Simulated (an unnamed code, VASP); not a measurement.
## Zr (Zr strained to the junction's net) in two plane-wave programs

Aim: how closely do two programs agree when they are given the same cell, functional and k mesh? The structure shown is the end of the unnamed-code relaxation below.

Program: the unnamed code. Level of theory: plane waves, with VASP 6.6.1 beside it; PBE. Results are calculated unless marked as measured.

### Step 1. The structure

It takes space group P6_3/mmc (No. 194, hexagonal). Conventional cell: a = 3.171 Å, b = 3.171 Å, c = 5.260 Å, α = 90.00°, β = 90.00°, γ = 120.00°. Nearest to Zr lie 12 Zr at 3.17 to 3.20 Å.

### Step 2. The unnamed code: relaxation, PBE

The unnamed code runs on its default PAW (the set named soft_2) files.

This run makes the geometry at which the two programs are then compared.

File input.yaml:

```yaml
crystal:
  lattice:
    - [3.171, 0.0, 0.0]
    - [-1.5855, 2.7461665554, 0.0]
    - [0.0, 0.0, 5.2361055728]
  atoms:
    - { symbol: Zr, position: [0.0, 0.0, 0.0] }
    - { symbol: Zr, position: [0.3333333333, 0.6666666667, 0.5] }
kpoints:
  mp_grid: { grid: [12, 12, 6] }
scf:
  occupations: { method: fermi_dirac, width: 0.1 }
  max_iter: 150
hamiltonian:
  xc: pbe
relax:
  f_tol: 0.01
  max_steps: 40
  cell: { fix: [a, b, angles] }
```

On the command line:

```bash
dft run input.yaml --threads 4 --pin off --max-ram 10240MiB --backend cpu --events-out ev --progress --plain --runs-dir out
```

Numbers of over 12 decimals in the logs are rounded to 6 here.

The log of the run:

```text
Engine: dft, aarch64-unknown-linux-gnu
Pseudopotentials: kind: paw
Pseudopotential: Zr, paw, valence charge 12, recommended cutoff 420 eV (normal), Zr.paw
Functional definition: PBE
  parameter kappa = 0.804
  parameter beta = 0.066725
  exchange = pbe_x(kappa = kappa, mu = beta*pi^2/3)
  correlation = pbe_c(beta = beta)
Crystal: 2 atoms, lattice volume = 45.597 Å³
Basis set: ecut = 420 eV, 893 PW (Γ), exchange–correlation on 48×48×72 points (8 copies of the dense FFT grid, shifted against one another)
Bands: 16, of which v1, the nominal top of the filled ones, is band 12 counted from 1 (11 counted from 0)
Symmetry: 24 space group operations
Space group: P63/mmc (ITA 194), of the structure as read, at distance tolerance 3.6e-5 Å
k-points: 76 of 864
Non-local potential: Zr, projectors of the file, l = 0: 3, l = 1: 2, l = 2: 2, l = 3: 2
PAW form: soft (Blöchl's): semilocal exchange-correlation on the pseudo side does not see the compensation charge
PAW one-centre angular grid: Zr, 590 points (default); XC on 64 Gauss nodes
Initial density: superposition of atomic densities (neutral atoms: chi_scale 0, normalization atom), corrected by the library's trained network
Initial wavefunctions: pseudopotential atomic-orbital guess
Functional: x = pbe(κ = 0.804, μ = 0.219515), c = pbe(β = 0.066725)
SCF iter   1: F=—  HF=-8367.688393 eV  |F-HF|=—  |Δ(HF+E_count)|=         —  Δρ=2.60e-3  dr2=1.03e-3  ethr=1.77e-3  ⟨swp⟩=4.8  Hψ=5167  notcnv=0
preconditioner: auto → Kerker (q_TF=auto, 2.452 Å⁻¹)  [metal: Δε(μ)=0.026 eV  Ē_g=3.198 eV  σ=0.100 eV  W_gap=0.06  n_scr=10 (ndim 8)  ℏωp=15.6 eV  f_vac=0.000  D(μ)=2.25/eV (n_scr^D=22)]
SCF iter   2: F=—  HF=-8367.687822 eV  |F-HF|=—  |Δ(HF+E_count)|=   5.71e-4  Δρ=1.59e-3  dr2=4.42e-4  ethr=4.30e-6  ⟨swp⟩=2.4  Hψ=2668  notcnv=0
SCF iter   3: F=—  HF=-8367.688164 eV  |F-HF|=—  |Δ(HF+E_count)|=   3.42e-4  Δρ=2.95e-4  dr2=2.51e-5  ethr=1.84e-6  ⟨swp⟩=3.0  Hψ=2200  notcnv=0
SCF iter   4: F=—  HF=-8367.688166 eV  |F-HF|=—  |Δ(HF+E_count)|=   2.42e-6  Δρ=1.20e-4  dr2=4.86e-6  ethr=1.04e-7  ⟨swp⟩=2.4  Hψ=2045  notcnv=0
iter 5 did not close the SCF: its close was put off for the readings that it lacked (scf_convergence_deferred on its scf_iter line)
SCF iter   5: F=-8367.688166 eV  HF=-8367.688166 eV  |F-HF|=5.43e-9  |Δ(HF+E_count)|=   7.80e-7  Δρ=1.55e-5  dr2=7.23e-8  ethr=2.03e-8  ⟨swp⟩=2.1  Hψ=1959  notcnv=0
SCF iter   6: F=-8367.688166 eV  HF=-8367.688166 eV  |F-HF|=1.08e-9  |Δ(HF+E_count)|=   3.02e-9  Δρ=3.67e-6  dr2=3.58e-9  ethr=3.01e-10  ⟨swp⟩=2.0  Hψ=4569  notcnv=0
SCF 1 converged in 6 iterations: F = -8367.688166 eV  dr2 = 3.58e-9
  greatest PAW one-centre occupation: 0.996 electrons in one spin orbital (limit 2), on the Zr atom at site 1 (counted from 0), in its partial waves of l = 0
relax step   1: F+E_penalty+E_count = -8367.68816556 eV  Δ(F+E_penalty+E_count) = +0.000e0 eV  max|allowed force component| = 7.286e-17 eV/Å  Δτ_max = 0.0000 Å  P = +2.423 GPa  Ω = 45.597 Å³  fix = [a, b, alpha, beta, gamma]  reactions: a +3.265, b +3.265 GPa  (6 SCF iters, dr2 threshold 1.00e-7 eV, accepted)
[...]
relax step   2: F+E_penalty+E_count = -8367.68848845 eV  Δ(F+E_penalty+E_count) = -3.229e-4 eV  max|allowed force component| = 8.558e-17 eV/Å  Δτ_max = 0.0000 Å  P = +1.704 GPa  Ω = 45.913 Å³  energy of the carried Pulay correction = -3.800e-5 eV  fix = [a, b, alpha, beta, gamma]  reactions: a +2.738, b +2.738 GPa  (6 SCF iters, dr2 threshold 2.00e-7 eV, accepted)
[...]
relax step   3: F+E_penalty+E_count = -8367.68862236 eV  Δ(F+E_penalty+E_count) = -1.339e-4 eV  max|allowed force component| = 4.395e-17 eV/Å  Δτ_max = 0.0000 Å  P = +1.938 GPa  Ω = 45.809 Å³  energy of the carried Pulay correction = -2.548e-5 eV  fix = [a, b, alpha, beta, gamma]  reactions: a +2.911, b +2.911 GPa  (6 SCF iters, dr2 threshold 2.00e-7 eV, accepted)
[...]
relax step   4: F+E_penalty+E_count = -8367.68865022 eV  Δ(F+E_penalty+E_count) = -2.787e-5 eV  max|allowed force component| = 7.633e-17 eV/Å  Δτ_max = 0.0000 Å  P = +1.939 GPa  Ω = 45.809 Å³  fix = [a, b, alpha, beta, gamma]  reactions: a +2.911, b +2.911 GPa  stress off target by 5.83e-3 GPa on what of the cell is left free  SCF on the basis re-selected at this cell (its energy is not comparable with the rows above)  (7 SCF iters)
basis re-selected at this cell: Δ(F+E_penalty+E_count) = -2.787e-5 eV, ΔP = +0.000 GPa vs the last step (what re-selecting the basis moved, of the pressure what is left beyond the Pulay correction that the steps carried, after the strain that the cell walked since its last selection, with what the two solves' SCF thresholds leave and, on support functions, any second-order correction that the steps lacked; it is no m [...]
SCF converged after 7 iterations
Free energy (F): -8367.688650 eV
Harris-Foulkes:  -8367.688650 eV  (|F-HF|=1.82e-12)
Internal energy: -8367.612701 eV  (E = F + TS)
E sigma→0 (E₀):  -8367.650676 eV
Entropy (-TS):   -0.075949 eV (-37.975 meV/atom)
Fermi energy:    14.228410 eV
--- Per-component energies (eV) ---
  E_band       = -186.556851
  E_kinetic    = 666.322923
  E_local      = -1238.664670  (includes V_loc(G=0)·N_el)
  E_nonlocal   = 161.285726
  E_hartree    = 383.772710
  E_xc         = -323.260859
  E_vxc        = -381.791495  (∫ρ·V_xc dr)
  E_paw        = -5908.352322  (= ΣΔE_a)
  E_vpaw       = -161.254806  (= ΣTr[D̂ρ^β])
  E_aug_tail   = 0.000050  (compensation charges beyond the density's cutoff)
  E_ewald      = -2108.716260
  E_smearing   = -0.075949  (= −TS)
  E_closure    = -0.000000  (closes the sum)
  Σ components = -8367.688650   (vs F -8367.688650, Δ=0.00e0)
--- Forces (eV/Å), atoms counted from 1 ---
  atom   1  Zr    -0.00000000    -0.00000000     0.00000000
  atom   2  Zr     0.00000000     0.00000000    -0.00000000
  max |Σ_I F_I| component: 3.70e-17 eV/Å
--- Stress (GPa, compression-positive) ---
        2.910948      -0.000000      -0.000000
       -0.000000       2.910948      -0.000000
       -0.000000      -0.000000      -0.005829
  P = ⅓ Tr σ = 1.9387 GPa (19.387 kbar)
--- Band table (eV; the first three rows and the last of 76) ---
  k-point 0: bands = [... 8 lower, 8.5962, 11.1793, 14.9454, 15.1865, 15.2059, 15.2059, 15.8213, 15.8213]
  k-point 1: bands = [... 8 lower, 8.8174, 11.1418, 14.7919, 14.8229, 15.1382, 15.1382, 15.6896, 15.6896]
  k-point 2: bands = [... 8 lower, 9.4256, 10.8875, 14.2477, 14.4323, 15.0836, 15.0836, 15.4126, 15.4126]
  k-point 75: bands = [... 8 lower, 12.8285, 12.8285, 13.0181, 13.0181, 14.2645, 14.2645, 16.2439, 16.2439]
--- Relaxed structure (3 steps of the walk, 3 accepted, 1 SCFs on fresh bases) ---
  F+E_penalty+E_count = -8367.68865022 eV   max|allowed force component| = 7.633e-17 eV/Å   (the final SCF, on the basis selected at the relaxed cell)
  cell:  # Å, volume = 45.8088 Å³
    - [3.171000, 0, 0]
    - [-1.585500, 2.746167, 0]
    - [0, 0, 5.260483]
  atoms:
    - { symbol: Zr, position: [9.25185853962003e-18, -5.08852219630634e-17, 0] }
    - { symbol: Zr, position: [0.333333, 0.666667, 0.5] }
```

The job ended after 3.4 s (4 threads of Arm Neoverse V2, shared host; peak memory 0.36 GiB).

### Step 3. VASP: single point, PBE

The same cell, functional, mesh and smearing now go to VASP, with its own data sets.

Lines of VASP's logs that name or quote its potential files are left out.

File INCAR:

```
SYSTEM = Zr
PREC = Accurate
ENCUT = 500
EDIFF = 1E-06
NELM = 120
ISMEAR = -1
SIGMA = 0.1
LREAL = .FALSE.
ALGO = Normal
GGA = PE
NBANDS = 18
LASPH = .TRUE.
LORBIT = 11
LWAVE = .FALSE.
LCHARG = .FALSE.
ISIF = 2
GGA_COMPAT = .FALSE.
```

File POSCAR:

```
Zr
1.0
    3.1710000000      0.0000000000      0.0000000000
   -1.5855000000      2.7461665554      0.0000000000
    0.0000000000      0.0000000000      5.2604830364
Zr
2
Direct
    0.0000000000      1.0000000000      0.0000000000
    0.3333333334      0.6666666666      0.5000000000
```

File KPOINTS:

```
Automatic mesh
0
Gamma
12 12 6
0 0 0
```

Potentials, in the order of the species: Zr_sv (PBE family, release 64).

On the command line:

```bash
mpirun -np 1 vasp_std
```

The log of the run:

```text
[banner, memory and clock lines left out]
running    1 mpi-ranks, on    1 nodes
 distrk:  each k-point on    1 cores,    1 groups
 distr:  one band on    1 cores,    1 groups

 POSCAR found type information on POSCAR Zr
 POSCAR found :  1 types and       2 ions
 LDA part: xc-table for (Slater+PW92), standard interpolation
 POSCAR, INCAR and KPOINTS ok, starting setup
 FFT: planning ... GRIDC
 FFT: planning ... GRID_SOFT
 FFT: planning ... GRID
 WAVECAR not read
 entering main loop
       N       E                     dE             d eps       ncg     rms          rms(c)
DAV:   1     0.212530121166E+03    0.21253E+03   -0.13177E+04  2736   0.130E+03
DAV:   2    -0.436957802676E+01   -0.21690E+03   -0.21322E+03  3238   0.372E+02
DAV:   3    -0.174410606905E+02   -0.13071E+02   -0.12928E+02  4922   0.682E+01
DAV:   4    -0.177236146713E+02   -0.28255E+00   -0.28208E+00  3252   0.100E+01
DAV:   5    -0.177313864912E+02   -0.77718E-02   -0.77677E-02  4084   0.121E+00    0.147E+01
DAV:   6    -0.171596916125E+02    0.57169E+00   -0.90285E-01  2954   0.760E+00    0.588E+00
DAV:   7    -0.170511801419E+02    0.10851E+00   -0.59569E-01  3924   0.537E+00    0.111E+00
DAV:   8    -0.170574794851E+02   -0.62993E-02   -0.38202E-02  3580   0.151E+00    0.272E-01
DAV:   9    -0.170577074232E+02   -0.22794E-03   -0.15413E-03  3446   0.379E-01    0.329E-02
DAV:  10    -0.170576661849E+02    0.41238E-04   -0.45967E-05  3740   0.409E-02    0.236E-02
DAV:  11    -0.170576676547E+02   -0.14698E-05   -0.94402E-06  3058   0.352E-02    0.231E-03
DAV:  12    -0.170576677156E+02   -0.60895E-07   -0.35729E-07  1716   0.450E-03
   1 F= -.17057668E+02 E0= -.17019711E+02  d E =-.759124E-01
```

OUTCAR, selected parts (step 3):

```text
ion  position               nearest neighbor table
   1  0.000  0.000  0.000-   2 3.20   2 3.20   2 3.20   2 3.20   2 3.20   2 3.20
   2  0.333  0.667  0.500-   1 3.20   1 3.20   1 3.20   1 3.20   1 3.20   1 3.20

  LATTYP: Found a hexagonal cell.
 ALAT       =     3.1710000000
 C/A-ratio  =     1.6589350477

 Subroutine GETGRP returns: Found 24 space group operations
 (whereof 12 operations were pure point group operations)

The static configuration has the point symmetry D_3h.
 The point group associated with its full space group is D_6h.

 Found     76 irreducible k-points:

   k-points           NKPTS =     76   k-points in BZ     NKDIM =     76   number of bands    NBANDS=     18

   dimension x,y,z NGX =    24 NGY =   24 NGZ =   40
   dimension x,y,z NGXF=    48 NGYF=   48 NGZF=   80

   ENCUT  =  500.0 eV  36.75 Ry    6.06 a.u.   5.78  5.78  9.59*2*pi/ulx,y,z

   NELECT =      24.0000    total number of electrons

 k-points in reciprocal lattice and weights: Automatic mesh
   0.00000000  0.00000000  0.00000000       0.001
   0.08333333 -0.00000000  0.00000000       0.007
   0.16666667  0.00000000  0.00000000       0.007
   0.25000000  0.00000000  0.00000000       0.007
   0.33333333  0.00000000  0.00000000       0.007
   0.41666667  0.00000000  0.00000000       0.007
   0.50000000  0.00000000  0.00000000       0.003
   0.08333333  0.08333333  0.00000000       0.007
   0.16666667  0.08333333  0.00000000       0.014
[...]
0.33333333  0.25000000  0.50000000       0.014
   0.33333333  0.33333333  0.50000000       0.002

 average (electrostatic) potential at core
       1 -74.3725       2 -74.3725

 E-fermi :   9.1334

 k-point     1 :       0.0000    0.0000    0.0000
  band No.  band energies     occupation
    ...
      6     -17.1436      2.00000
      7     -17.0855      2.00000
      8     -17.0855      2.00000
      9       3.4910      2.00000
     10       6.0805      2.00000
     11       9.8510      0.00153
     12      10.0897      0.00014
     13      10.1117      0.00011
     14      10.1117      0.00011
     15      10.7271      0.00000
    ...

 k-point     2 :       0.0833   -0.0000    0.0000
  band No.  band energies     occupation
    ...
      6     -17.1507      2.00000
      7     -17.1433      2.00000
      8     -17.0940      2.00000
      9       3.6950      2.00000
     10       6.2758      2.00000
     11       9.5628      0.02694
     12       9.7413      0.00457
     13      10.2830      0.00002
     14      10.3030      0.00002
     15      10.5484      0.00000
    ...

 k-point     3 :       0.1667    0.0000    0.0000
  band No.  band energies     occupation
    ...
      8     -17.1184      2.00000
      9       4.2655      2.00000
     10       6.7706      2.00000
     11       8.9743      1.66144
     12       9.0401      1.43532
     13      10.0510      0.00021
     14      10.7710      0.00000
     15      10.8634      0.00000
     16      10.9179      0.00000
     17      11.0697      0.00000
    ...

  Total        0.8438956      0.8438956      0.0047364      0.0000000     -0.0000000      0.0000000
  in kB       29.5155298     29.5155298      0.1656566      0.0000000     -0.0000000      0.0000000
  external PRESSURE =      19.7322388 kB  Pullay stress =       0.0000000 kB

  energy-cutoff  :      500.00
  volume of cell :       45.81
      direct lattice vectors                 reciprocal lattice vectors
     3.171000000  0.000000000  0.000000000     0.315357931  0.182071986  0.000000000
    -1.585500000  2.746166555  0.000000000     0.000000000  0.364143973  0.000000000
     0.000000000  0.000000000  5.260483036     0.000000000  0.000000000  0.190096611

 POSITION                                       TOTAL-FORCE (eV/Angst)
 -----------------------------------------------------------------------------------
      0.00000      0.00000      0.00000         0.000000     -0.000000      0.000000
      0.00000      1.83078      2.63024        -0.000000      0.000000      0.000000
 -----------------------------------------------------------------------------------
    total drift:                               -0.000001      0.000000      0.000000

  FREE ENERGIE OF THE ION-ELECTRON SYSTEM (eV)
  ---------------------------------------------------
  free  energy   TOTEN  =       -17.0576677156 eV

  energy  without entropy=      -16.9817552705  energy(sigma->0) =      -17.01971149

 total charge
# of ion       s       p       d       tot
------------------------------------------
    1        2.235   5.959   1.650   9.844
    2        2.235   5.959   1.650   9.844
--------------------------------------------------
tot          4.470  11.917   3.300  19.688

[... 3 further parts left out ...]
```

The run ends at a pressure of 1.97 GPa.

### Step 4. Differences

Known differences besides the potentials themselves: the cutoff is 420 eV in the unnamed code and 500 eV in VASP; the unnamed code's pressure holds a Pulay correction, VASP's none. Total energies have different zeros and are not compared.

Compared:

```csv
quantity,unnamed code,VASP,difference
pressure (GPa),1.94,1.97,-0.03
```

### Step 5. Summary of results

```
difference in pressure (single point, PBE) : -0.035 GPa
```

What this shows: The difference in pressure is -0.035 GPa (single point, PBE), within the 1 GPa picked in this series as the mark of a large difference. How closely two codes agree says nothing of how well the functional describes the real material.

[Lines on the potential files, build, host, timing and source positions are cut from VASP's logs without a mark.]

[Logs are printed without paths, hosts, clocks, repeated set-up lines and the standing remarks that a program may print on its own settings, such as how far it seeks lower states.]

[Hosts, paths, dates, database ids (printed as entryN), source tags and the programs' standing remarks are cut or masked in the printed files.]

[VASP runs that did not converge can be left out without a line of their own.]
